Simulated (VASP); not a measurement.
VASP runs on TiC (rock salt) share one base input (PBE GGA, plane waves, VASP's PBE PAW potentials (set 64)) and change the settings named in each case.

**KPOINTS**
```
Regular mesh
0
G
13 13 13
0 0 0
```

**POSCAR**
```
TiC
1
    0.0000000000     2.1474670000     2.1819300000
    2.2113730000     0.0000000000     2.1819300000
    2.2113730000     2.1474670000     0.0000000000
Ti C
1 1
Direct
  0.0000000000   0.0000000000   0.0000000000
  0.4802620000   0.5197380000   0.5197380000
```

**INCAR**
```
ALGO = Normal
EDIFF = 1E-6
ENCUT = 520
GGA = PE
ISIF = 2
ISMEAR = 1
LASPH = T
LCHARG = F
LMAXMIX = 4
LREAL = F
LWAVE = F
NELM = 100
PREC = Accurate
SIGMA = 0.1
SYSTEM = TiC
```

POTCAR, in this order: Ti_sv C (PBE.64 set). Program: vasp_std.

```tsv
change	E(σ→0) (eV/atom)	pressure (GPa)	largest force (eV/Å)	plane waves
base run	-9.3332	-3.30	0.646	566
PREC = Low	-9.3334	-3.29	0.646	566
PREC = Normal	-9.3332	-3.30	0.646	566
PREC = Single	-9.3332	-3.30	0.646	566
ADDGRID = .TRUE.	-9.3332	-3.30	0.646	566
LASPH = .FALSE.	-9.3327	-3.31	0.647	566
LREAL = Auto	___	___	___	566
```

Question: Complete the blanks.

Answer: 
- LREAL = Auto, E(σ→0) (eV/atom): -9.3338
- LREAL = Auto, pressure (GPa): -3.24
- LREAL = Auto, largest force (eV/Å): 0.646

The compound is TiC in the rock salt structure. The cell is deliberately strained away from cubic and was not relaxed, and atoms are displaced from their ideal sites.
